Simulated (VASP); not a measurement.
A convergence study with VASP on HgTe (space group no. 216 when undisturbed): a few settings are varied, all else stays as given below, so the limit is that of these other settings. One atom is moved off its site, so that forces are finite.

```
CELL_PARAMETERS angstrom
      0.00000     3.21385     3.21385
      3.21385     0.00000     3.21385
      3.21385     3.21385     0.00000
ATOMIC_POSITIONS crystal
  Hg 0.00449 0.00449 0.00449
  Te 0.25000 0.25000 0.25000
```

All values below come from PBEsol GGA, VASP's PBE PAW potentials (set 64) (plane waves; VASP 6.6.1). The last row used: 300 eV cut-off, 7×7×7 Γ-centred mesh, Fermi-Dirac smearing of 0.020 eV, potentials Hg Te.

```
setting       E (eV/atom)  pressure (GPa)  largest force (eV/Å)  irreducible k-points
------------  -----------  --------------  --------------------  --------------------
SIGMA = 1.0           ___             ___                   ___                    44
SIGMA = 0.5       -2.1362            2.51                 0.236                    44
SIGMA = 0.2       -2.1736            1.77                 0.233                    44
SIGMA = 0.1           ___            1.72                 0.233                    44
SIGMA = 0.02      -2.1756            1.72                 0.233                    44
```

E is VASP's energy extrapolated to zero smearing, not the free energy, which falls as the smearing grows to 1.0 eV. Some entries are withheld; supply them.

- SIGMA = 0.1, E (eV/atom): -2.1757
- SIGMA = 1.0, E (eV/atom): -2.0045
- SIGMA = 1.0, pressure (GPa): 5.29
- SIGMA = 1.0, largest force (eV/Å): 0.241

VASP warned of too few bands at SIGMA = 1.0.

Left out are rungs that failed or repeat a setting and relaxations that didn't move; long series are thinned to 24 rows.

The structure is a typed HgTe crystal (space group no. 216). The cell was not relaxed at this level, it is distorted from the ideal structure. At SIGMA = 1.0 the highest band is partly occupied, so that row's values also carry an error from too few bands.
